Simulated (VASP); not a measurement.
A VASP calculation is set up with these files.

**INCAR**
```
SYSTEM = TiB2
PREC = Accurate
ENCUT = 520
EDIFF = 1E-6
NELM = 100
ALGO = Normal
LREAL = .FALSE.
LASPH = .TRUE.
ISMEAR = 1
SIGMA = 0.1
GGA = PE
LMAXMIX = 4
LWAVE = .FALSE.
LCHARG = .FALSE.
ISIF = 3
IBRION = 1
NSW = 40
EDIFFG = -0.01
POTIM = 5.0
```

POSCAR:
```
TiB2
1
    1.5150000000    -2.6240570000     0.0000000000
    1.5150000000     2.6240570000     0.0000000000
    0.0000000000     0.0000000000     3.2300000000
Ti B
1 2
Direct
  0.0300767283   0.0491311925   0.0000000000
  0.3333330000   0.6666670000   0.5000000000
  0.6666670000   0.3333330000   0.5000000000
```

**KPOINTS**
```
Automatic mesh
0
Gamma
9 9 7
0 0 0
```

POTCAR, in this order: Ti_sv B (PBE.64 set). Program: vasp_std.

Output of the run:

### standard output
```
...
 bond charge predicted
       N       E                     dE             d eps       ncg     rms          rms(c)
DAV:   1    -0.371772687578E+01   -0.49241E+02   -0.12041E+02  4483   0.126E+02    0.125E+01
DAV:   2    -0.343642307220E+01    0.28130E+00   -0.15540E+01  5447   0.466E+01    0.541E+00
DAV:   3    -0.299150470679E+01    0.44492E+00   -0.19957E+00  6052   0.151E+01    0.361E+00
DAV:   4    -0.294693053703E+01    0.44574E-01   -0.42700E-01  5769   0.667E+00    0.136E+00
DAV:   5    -0.295809757926E+01   -0.11167E-01   -0.51551E-02  5102   0.218E+00    0.825E-01
DAV:   6    -0.296654223691E+01   -0.84447E-02   -0.21126E-02  6384   0.117E+00    0.231E-01
DAV:   7    -0.296672888701E+01   -0.18665E-03   -0.33444E-03  5808   0.531E-01    0.127E-01
DAV:   8    -0.296672063167E+01    0.82553E-05   -0.45417E-04  4448   0.248E-01    0.166E-02
DAV:   9    -0.296671893514E+01    0.16965E-05   -0.37074E-05  5672   0.540E-02    0.193E-02
DAV:  10    -0.296671822492E+01    0.71022E-06   -0.83593E-06  5484   0.356E-02
   6 F= -.29667182E+01 E0= -.29667846E+01  d E =-.484897E+02
 BRION: g(F)=  0.436E+04 g(S)=  0.109E+04 retain N=  2 mean eig= 1.69
 eig:   0.002  3.375
 bond charge predicted
       N       E                     dE             d eps       ncg     rms          rms(c)
DAV:   1    -0.496084431990E+03   -0.49312E+03   -0.49858E+03  5884   0.404E+02    0.881E+01
DAV:   2    -0.713662529071E+02    0.42472E+03   -0.14415E+03  8084   0.277E+02    0.528E+01
DAV:   3     0.236460159301E+03    0.30783E+03   -0.33417E+02  5640   0.166E+02    0.194E+01
DAV:   4     0.264505801896E+03    0.28046E+02   -0.11475E+02  6027   0.547E+01    0.146E+01
DAV:   5     0.268680621238E+03    0.41748E+01   -0.16458E+01  4541   0.141E+01    0.104E+01
DAV:   6     0.276126682372E+03    0.74461E+01   -0.65952E+00  5769   0.104E+01    0.403E+00
DAV:   7     0.277435056170E+03    0.13084E+01   -0.10820E+01  6768   0.615E+00    0.464E+00
DAV:   8     0.278260852163E+03    0.82580E+00   -0.54765E+00  6376   0.413E+00    0.168E+00
DAV:   9     0.278809556249E+03    0.54870E+00   -0.46356E-01  5658   0.208E+00    0.192E+00
DAV:  10     0.278697559316E+03   -0.11200E+00   -0.16247E+00  5052   0.433E+00    0.237E+00
DAV:  11     0.278904375313E+03    0.20682E+00   -0.90066E-01  6219   0.181E+00    0.120E+00
DAV:  12     0.278928134571E+03    0.23759E-01   -0.13457E-01  6646   0.913E-01    0.496E-01
DAV:  13     0.278882892350E+03   -0.45242E-01   -0.11170E-01  6346   0.922E-01    0.820E-01
DAV:  14     0.278887589209E+03    0.46969E-02   -0.57053E-02  7112   0.451E-01    0.391E-01
DAV:  15     0.278886931366E+03   -0.65784E-03   -0.51723E-03  5414   0.231E-01    0.227E-01
DAV:  16     0.278887152407E+03    0.22104E-03   -0.13881E-02  7653   0.245E-01    0.677E-02
DAV:  17     0.278886693282E+03   -0.45912E-03   -0.32999E-03  6337   0.107E-01    0.986E-02
DAV:  18     0.278886897039E+03    0.20376E-03   -0.14336E-03  6012   0.649E-02    0.219E-02
DAV:  19     0.278886874128E+03   -0.22911E-04   -0.10109E-04  4910   0.287E-02    0.117E-02
DAV:  20     0.278886869004E+03   -0.51240E-05   -0.23327E-05  5652   0.186E-02    0.636E-03
DAV:  21     0.278886869360E+03    0.35553E-06   -0.52744E-06  3805   0.553E-03
   7 F= 0.27888687E+03 E0= 0.27888842E+03  d E =0.281854E+03
 BRION: g(F)=  0.118E+00 g(S)=  0.318E+05 retain N=  3 mean eig= 1.74
 eig:   5.118  0.058  0.058
 bond charge predicted
       N       E                     dE             d eps       ncg     rms          rms(c)

 -----------------------------------------------------------------------------
|                                                                             |
|     EEEEEEE  RRRRRR   RRRRRR   OOOOOOO  RRRRRR      ###     ###     ###     |
|     E        R     R  R     R  O     O  R     R     ###     ###     ###     |
|     E        R     R  R     R  O     O  R     R     ###     ###     ###     |
|     EEEEE    RRRRRR   RRRRRR   O     O  RRRRRR       #       #       #      |
|     E        R   R    R   R    O     O  R   R                               |
|     E        R    R   R    R   O     O  R    R      ###     ###     ###     |
|     EEEEEEE  R     R  R     R  OOOOOOO  R     R     ###     ###     ###     |
|                                                                             |
|     ERROR FEXCP: supplied Exchange-correletion table                        |
|      is too small, maximal index : 4398                                     |
|                                                                             |
|       ---->  I REFUSE TO CONTINUE WITH THIS SICK JOB ... BYE!!! <----       |
|                                                                             |
 -----------------------------------------------------------------------------
```

Task: From input and log, find the fault in this run and mend it.

Result: The cause: POTIM is too large for the ionic optimiser. VASP stops with an error: ERROR FEXCP: supplied Exchange-correletion table is too small, maximal index : 4398 ----> I REFUSE TO CONTINUE WITH THIS SICK JOB ... BYE!!! <---- To mend it, set IBRION = 2, remove POTIM.

The mended run (PBE GGA, plane waves, VASP's PBE PAW potentials (set 64)) converges, and its OSZICAR ends with
```
  10 F= -.24429733E+02 E0= -.24429905E+02  d E =-.820312E-05
```

The compound is TiB2 in the AlB2 type structure. In the starting cell atoms are displaced from their ideal sites.
